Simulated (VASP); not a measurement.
Crystal: GaF.

```xyz
2
Lattice="0.0000 2.5770 2.5770 2.5770 0.0000 2.5770 2.5770 2.5770 0.0000" Properties=species:S:1:pos:R:3 pbc="T T T"
Ga    1.2885    1.2885    1.2885
F     0.0000    0.0000    0.0000
```

The cell was built by a generator and needn't be a form met in nature.

```yaml
Program: VASP 6.6.1
Task: relaxation of cell and atoms
Functional: BEEF-vdW
Potentials_or_basis: VASP PAW PBE potentials, release 64 (Ga_d, F)
Cutoff: 600 eV
k_mesh: 9 × 9 × 9
Occupations: fermi-dirac, width 0.05 eV
Spin: no spin polarisation
```

At the start: pressure 16.6 GPa; volume 17.11 Å³/atom.

How do energy, volume and symmetry change on relaxing?

Over 4 steps the energy falls by 277.9 meV/atom and the volume is 24.14 Å³/atom (+41.1 %); space group F-43m (No. 216, to 0.05 Å).

Step by step:
| step | energy change (eV) | largest force (eV/Å) | pressure (GPa) | volume (Å³) |
| --- | --- | --- | --- | --- |
| 1 | 0.0000 | 0.0000 | 16.65 | 34.23 |
| 2 | -0.5156 | 0.0000 | 3.08 | 43.81 |
| 3 | -0.5533 | 0.0000 | 0.74 | 47.11 |
| 4 | -0.5558 | 0.0000 | 0.05 | 48.28 |

Final structure:
```cif
data_structure
_symmetry_space_group_name_H-M 'P 1'
_symmetry_Int_Tables_number 1
_cell_length_a 4.0873
_cell_length_b 4.0873
_cell_length_c 4.0873
_cell_angle_alpha 60.000
_cell_angle_beta 60.000
_cell_angle_gamma 60.000
_cell_volume 48.28
loop_
_atom_site_label
_atom_site_type_symbol
_atom_site_fract_x
_atom_site_fract_y
_atom_site_fract_z
_atom_site_occupancy
Ga1 Ga 0.25000 0.25000 0.25000 1
F1 F 0.00000 0.00000 0.00000 1
```

Caveat: the volume moved by over 15 % at a fixed basis, so the end points are rough; the PAW data sets were made with another functional, which shifts forces and pressure a little.

The BEEF-vdW cell relaxation behind this (2 atoms in its input) took 5 min (wall time) on one MPI rank of Intel Xeon Platinum 8259CL (Skylake/Cascade Lake). Command: `mpirun -np 1 vasp_std > vasp.out`. The host was shared with other jobs, which can slow a run.
